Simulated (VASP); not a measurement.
Level of theory: r2SCAN meta-GGA, VASP's PBE PAW potentials (set 64) (plane waves; VASP 6.6.1).

A VASP calculation is set up with these files.

POSCAR:
```
TiSe2 monolayer
1
    3.5660977906    -0.0000000000     0.0000000000
   -1.7830488952     3.0883313389    -0.0000000000
    0.0000000000    -0.0000000000    19.8633369791
Se Ti
2 1
Direct
  0.6666670000   0.3333330000   0.4237507542
  0.3333330000   0.6666670000   0.5762492458
  0.0000000000   0.0000000000   0.5000000000
```

File KPOINTS:
```
K-points
0
Gamma
 18 18 1
0 0 0
```

### INCAR
```
PREC = Normal
METAGGA = R2SCAN
LWAVE = .False.
LASPH = .True.   ! aspherical one-centre terms
LCHARG = .False.
NELM = 100   ! most electronic steps
ISMEAR = 1   ! Methfessel-Paxton
LORBIT = 11   ! lm-projected
SYSTEM = TiSe2 monolayer
LVHAR = .True.
LMIXTAU = .True.
LREAL = .False.
ENCUT = 400   ! plane-wave cut-off (eV)
NELMIN = 4
ALGO = Normal
SIGMA = 0.1   ! width (eV)
LMAXMIX = 4   ! l cut-off of mixed one-centre charges
EDIFF = 1E-6   ! SCF stop (eV)
```

POTCAR, in this order: Se Ti_sv (PBE.64 set). Program: vasp_std. Read from the step before: WAVECAR.

Output of the run:

### OSZICAR
```
       N       E                     dE             d eps       ncg     rms          rms(c)
DAV:   1    -0.454222872800E+02   -0.45422E+02   -0.29782E-03  1184   0.887E-01    0.184E-03
DAV:   2    -0.454222914430E+02   -0.41630E-05   -0.54390E-07   848   0.964E-03    0.118E-03
DAV:   3    -0.454222870816E+02    0.43615E-05   -0.36739E-07   728   0.756E-03    0.753E-04
DAV:   4    -0.454222857325E+02    0.13490E-05   -0.13244E-07   624   0.412E-03    0.186E-04
DAV:   5    -0.454222894432E+02   -0.37107E-05   -0.16410E-07   664   0.554E-03    0.211E-04
DAV:   6    -0.454222873003E+02    0.21430E-05   -0.12500E-07   600   0.504E-03    0.162E-04
DAV:   7    -0.454222874616E+02   -0.16134E-06   -0.24726E-07   736   0.653E-03
   1 F= -.45422287E+02 E0= -.45422461E+02  d E =0.522001E-03
```

**OUTCAR**
```
------------------------ aborting loop because EDIFF is reached ----------------------------------------
  FORCE on cell =-STRESS in cart. coord.  units (eV):
  Direction    XX          YY          ZZ          XY          YZ          ZX
  --------------------------------------------------------------------------------------
  Total       -0.0743390     -0.0743390      0.0118780     -0.0000000     -0.0000000     -0.0000000
  in kB       -0.5444503     -0.5444503      0.0869932     -0.0000000     -0.0000000     -0.0000000
  external PRESSURE =      -0.3339691 kB  Pullay stress =       0.0000000 kB
  volume of cell :      218.76
      direct lattice vectors                 reciprocal lattice vectors
     3.566097791  0.000000000  0.000000000     0.280418558  0.161899727  0.000000000
    -1.783048895  3.088331339  0.000000000     0.000000000  0.323799454  0.000000000
     0.000000000  0.000000000 19.863336979     0.000000000  0.000000000  0.050344008
 POSITION                                       TOTAL-FORCE (eV/Angst)
 -----------------------------------------------------------------------------------
      1.78305      1.02944      8.41710        -0.000000      0.000000     -0.025114
     -0.00000      2.05889     11.44623         0.000000      0.000000      0.025114
      0.00000      0.00000      9.93167        -0.000000      0.000000      0.000000
 -----------------------------------------------------------------------------------
    total drift:                               -0.000000     -0.000000      0.000000
  FREE ENERGIE OF THE ION-ELECTRON SYSTEM (eV)
  ---------------------------------------------------
  free  energy   TOTEN  =       -45.4222874616 eV

  energy  without entropy=      -45.4228094630  energy(sigma->0) =      -45.42246146

 total charge

# of ion       s       p       d       tot
------------------------------------------
    1        1.467   2.426   0.032   3.924
    2        1.467   2.426   0.032   3.924
    3        2.177   6.168   1.748  10.093
--------------------------------------------------
tot          5.110  11.020   1.811  17.941
```
(Selected blocks of OUTCAR.)

The cell is a sheet with vacuum, built from TiSe2 (1T layered).
